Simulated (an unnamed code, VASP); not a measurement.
**Ge5H4 (Ge wire along [110], 15 atoms a period, H-terminated) in two plane-wave programs**

Wanted: the spread between two codes on one cell, functional and k mesh. The cell is taken from a series of runs on this material, whose earlier steps may have relaxed, scaled, displaced or heated it; both programs get it as it stands.

Program: the unnamed code. Level of theory: plane waves, with VASP 6.6.1 beside it; r2SCAN. Results are calculated unless marked as measured.

**1. Set-up**

The cell holds 27 atoms: 15 Ge and 12 H. Its edges and angles: a = 17.241 Å, b = 17.493 Å, c = 4.092 Å, α = 90.0°, β = 90.0°, γ = 90.0°. Vacuum lies along a and b. The structure's axis is c.

**2. The unnamed code: single point, r2SCAN**

The unnamed code runs on its PAW soft_1 files.

A single point takes one fixed geometry, so differences don't come from the geometry; what else differs is listed under the comparison.

Contents of input.yaml:

```yaml
crystal:
  lattice:
    - [17.241, 0.0, 0.0]
    - [0.0, 17.493, 0.0]
    - [0.0, 0.0, 4.092098158]
  atoms:
    - { symbol: Ge, position: [0.418623796, 0.385128716, 0.0] }
    - { symbol: H, position: [0.446689355, 0.801866753, 0.0] }
    - { symbol: Ge, position: [0.500328293, 0.269670271, 0.0] }
    - { symbol: Ge, position: [0.503125032, 0.5, 0.0] }
    - { symbol: Ge, position: [0.746560651, 0.371755039, 0.0] }
    - { symbol: H, position: [0.785942052, 0.292042562, 0.0] }
    - { symbol: H, position: [0.812040954, 0.432300832, 0.0] }
    - { symbol: H, position: [0.199166431, 0.5, 0.200966455] }
    - { symbol: Ge, position: [0.253246131, 0.5, 0.5] }
    - { symbol: H, position: [0.286418896, 0.313174428, 0.5] }
    - { symbol: H, position: [0.286418896, 0.686825572, 0.5] }
    - { symbol: Ge, position: [0.337151713, 0.386805476, 0.5] }
    - { symbol: Ge, position: [0.337151713, 0.613194524, 0.5] }
    - { symbol: Ge, position: [0.580347678, 0.269606468, 0.5] }
    - { symbol: Ge, position: [0.580347678, 0.730393532, 0.5] }
    - { symbol: Ge, position: [0.586476973, 0.5, 0.5] }
    - { symbol: H, position: [0.632769916, 0.197126581, 0.5] }
    - { symbol: H, position: [0.632769916, 0.802873419, 0.5] }
    - { symbol: Ge, position: [0.666753858, 0.382037207, 0.5] }
    - { symbol: Ge, position: [0.666753858, 0.617962793, 0.5] }
    - { symbol: H, position: [0.199166431, 0.5, 0.799033545] }
    - { symbol: Ge, position: [0.418623796, 0.614871284, 0.0] }
    - { symbol: H, position: [0.446689355, 0.198133247, 0.0] }
    - { symbol: Ge, position: [0.500328293, 0.730329729, 0.0] }
    - { symbol: Ge, position: [0.746560651, 0.628244961, 0.0] }
    - { symbol: H, position: [0.785942052, 0.707957438, 0.0] }
    - { symbol: H, position: [0.812040954, 0.567699168, 0.0] }
kpoints:
  mp_grid: { grid: [1, 1, 15] }
  band_path: { path: ["Γ", Z], npoints: 90 }
scf:
  occupations: { method: fermi_dirac, width: 0.05 }
hamiltonian:
  xc: r2scan
  pseudopotentials: { kind: paw, paw: { folder: soft_1 } }
```

Launch:

```bash
dft run input.yaml --threads 4 --pin off --max-ram 16384MiB --backend cpu --events-out ev --progress --plain --runs-dir out
```

Numbers of over 12 decimals in the logs are rounded to 6 here.

The log of the run:

```text
Engine: dft, aarch64-unknown-linux-gnu
Pseudopotentials: kind: paw
Pseudopotential: Ge, paw, valence charge 14, recommended cutoff 500 eV (meta_gga), soft_1/Ge.paw
Pseudopotential: H, paw, valence charge 1, recommended cutoff 500 eV (meta_gga), soft_1/H.paw
Functional definition: r2SCAN
  parameter k0 = 0.174
  parameter k1 = 0.065
  parameter a1 = 4.9479
  exchange = r2scan_x(k0 = k0, k1 = k1, a1 = a1)
  correlation = r2scan_c
Crystal: 27 atoms, lattice volume = 1234.164 Å³
Basis set: ecut = 500 eV, 31395 PW (Γ), exchange–correlation on 512×512×120 points (64 copies of the dense FFT grid, shifted against one another)
Bands: 138, of which v1, the nominal top of the filled ones, is band 111 counted from 1 (110 counted from 0)
Symmetry: 4 space group operations
Space group: Pmm2 (ITA 25), of the structure as read, at distance tolerance 1.1e-4 Å
k-points: 8 of 15
Non-local potential: Ge, projectors of the file, l = 0: 2, l = 1: 2, l = 2: 3, l = 3: 1
Non-local potential: H, projectors of the file, l = 0: 2, l = 1: 1
PAW form: soft (Blöchl's): semilocal exchange-correlation on the pseudo side does not see the compensation charge
PAW frozen core: Ge, regenerated for the run's functional (the file was generated under x = pbe(κ = 0.804, μ = 0.219515), c = pbe(β = 0.066725))
PAW one-centre angular grid: Ge, 590 points (default); XC on 160 Gauss nodes
PAW one-centre angular grid: H, 302 points (default); XC on 160 Gauss nodes
Initial density: superposition of atomic densities (neutral atoms: chi_scale 0, normalization atom)
Initial wavefunctions: pseudopotential atomic-orbital guess
Functional: x = r2scan, c = r2scan; τ floored in thin density (d = 2e-4 eV/Å³)
SCF iter   1: F=—  HF=-64733.613435 eV  |F-HF|=—  |Δ(HF+E_count)|=         —  Δρ=3.26e-2  dr2=1.07e1  dr2_τ=9.17e-2  ethr=3.10e-3  ⟨swp⟩=7.0  Hψ=4482  notcnv=0  defer=6
preconditioner: auto → Resta (q_TF=auto, 2.050 Å⁻¹)  ε∞=1.8  [insulator: Δε(μ)=1.849 eV  Ē_g=9.857 eV  σ=0.050 eV  W_gap=1.00  n_scr=190 (ndim 8)  ℏωp=9.0 eV  f_vac=0.577  D(μ)=0.00/eV (n_scr^D=0)  ε∞_Penn≈1.8  vacuum switching on, ρ_ref=7.0e-3 e/Å³]
SCF iter   2: F=—  HF=-64732.175715 eV  |F-HF|=—  |Δ(HF+E_count)|=    1.44e0  Δρ=1.61e-2  dr2=2.85e0  dr2_τ=2.62e-2  ethr=3.10e-3  ⟨swp⟩=3.0  Hψ=1536  notcnv=0  defer=160
SCF iter   3: F=—  HF=-64732.128405 eV  |F-HF|=—  |Δ(HF+E_count)|=   4.73e-2  Δρ=3.36e-3  dr2=8.47e-1  dr2_τ=2.89e-3  ethr=1.29e-3  ⟨swp⟩=3.8  Hψ=1380  notcnv=0  defer=160
SCF iter   4: F=—  HF=-64731.989794 eV  |F-HF|=—  |Δ(HF+E_count)|=   1.39e-1  Δρ=1.25e-3  dr2=2.28e-2  dr2_τ=6.94e-4  ethr=3.81e-4  ⟨swp⟩=3.5  Hψ=1454  notcnv=0  defer=155
SCF iter   5: F=—  HF=-64732.008198 eV  |F-HF|=—  |Δ(HF+E_count)|=   1.84e-2  Δρ=4.22e-4  dr2=1.97e-3  dr2_τ=6.38e-5  ethr=1.03e-5  ⟨swp⟩=2.1  Hψ=1941  notcnv=0  defer=155
SCF iter   6: F=—  HF=-64732.012105 eV  |F-HF|=—  |Δ(HF+E_count)|=   3.91e-3  Δρ=1.21e-4  dr2=1.76e-4  dr2_τ=5.81e-6  ethr=8.88e-7  ⟨swp⟩=2.0  Hψ=1888  notcnv=0  defer=155
SCF iter   7: F=—  HF=-64732.012722 eV  |F-HF|=—  |Δ(HF+E_count)|=   6.17e-4  Δρ=3.03e-5  dr2=1.87e-5  dr2_τ=3.48e-7  ethr=7.92e-8  ⟨swp⟩=2.2  Hψ=1817  notcnv=0  defer=155
SCF iter   8: F=—  HF=-64732.012509 eV  |F-HF|=—  |Δ(HF+E_count)|=   2.13e-4  Δρ=1.24e-5  dr2=7.80e-6  dr2_τ=5.12e-8  ethr=8.42e-9  ⟨swp⟩=2.1  Hψ=1972  notcnv=0  defer=155
SCF iter   9: F=—  HF=-64732.012514 eV  |F-HF|=—  |Δ(HF+E_count)|=   4.70e-6  Δρ=4.62e-6  dr2=7.20e-7  dr2_τ=7.87e-9  ethr=3.51e-9  ⟨swp⟩=2.0  Hψ=1198  notcnv=0  defer=155
SCF iter  10: F=-64732.012515 eV  HF=-64732.012515 eV  |F-HF|=8.45e-8  |Δ(HF+E_count)|=   1.24e-6  Δρ=1.76e-6  dr2=6.36e-8  dr2_τ=7.88e-10  ethr=4.50e-11  ⟨swp⟩=14.9  Hψ=4963  notcnv=0
SCF 1 converged in 10 iterations: F = -64732.012515 eV  dr2 = 6.36e-8
  greatest PAW one-centre occupation: 0.998 electrons in one spin orbital (limit 2), on the Ge atom at site 8 (counted from 0), in its partial waves of l = 2
NSCF: frozen V_eff on 91 k-points
SCF converged after 10 iterations
Free energy (F): -64732.012515 eV
Harris-Foulkes:  -64732.012515 eV  (|F-HF|=8.45e-8)
Internal energy: -64732.012515 eV  (E = F + TS)
E sigma→0 (E₀):  -64732.012515 eV
Fermi energy:    -0.461957 eV
--- Per-component energies (eV) ---
  E_band       = -4349.539699
  E_kinetic    = 1533.586930
  E_local      = -130369.157972  (includes V_loc(G=0)·N_el)
  E_nonlocal   = 3291.448695
  E_hartree    = 63434.910096
  E_xc         = -1085.570151
  E_vxc        = -1163.735209  (∫ρ·V_xc dr)
  E_paw        = -30413.541384  (= ΣΔE_a)
  E_vpaw       = -4574.232016  (= ΣTr[D̂ρ^β])
  E_aug_tail   = -0.000938  (compensation charges beyond the density's cutoff)
  E_vtau       = 62.757203  (kinetic-family band-sum trace: ∫τ·v_τ [+ j·A + Jᵃ·Aᵃ] dr)
  E_ewald      = 28892.598619
  E_core_change = -16.286410  (= ΣΔE_core)
  E_smearing   = -0.000000  (= −TS)
  E_closure    = -0.000000  (closes the sum)
  Σ components = -64732.012515   (vs F -64732.012515, Δ=0.00e0)
--- Band table (eV; the first three rows and the last of 8) ---
  k-point 0: bands = [... 107 lower, -2.2411, -2.2155, -1.7035, -1.3901, 0.5020, 0.5157, 0.5691, 0.6916, ... 23 higher]
  k-point 1: bands = [... 107 lower, -2.2841, -2.0403, -1.9996, -1.7432, 0.8331, 0.8357, 0.8783, 1.0486, ... 23 higher]
  k-point 2: bands = [... 107 lower, -2.4345, -2.3152, -2.2838, -2.0166, 1.3997, 1.4693, 1.5989, 1.6632, ... 23 higher]
  k-point 7: bands = [... 107 lower, -3.1334, -2.9405, -2.9056, -2.8015, 1.1489, 1.2240, 1.3782, 1.4509, ... 23 higher]
```

Wall time 8.4 min (4 threads of Arm Neoverse V2, shared host); peak memory 13 GiB.

In the SCF lines HF is the Harris–Foulkes energy and dr2 the Hartree energy of the density residual, in eV; the loop may stop once dr2 is under the threshold and the program's other checks hold. Hψ counts applications of the Hamiltonian.

[end of part 1 of 2]

[Lines on the potential files, build, host, timing and source positions are cut from VASP's logs without a mark.]

[Logs are printed without paths, hosts, clocks, repeated set-up lines and the standing remarks that a program may print on its own settings, such as how far it seeks lower states.]

[Hosts, paths, dates, database ids (printed as entryN), source tags and the programs' standing remarks are cut or masked in the printed files.]

[VASP runs that did not converge can be left out without a line of their own.]
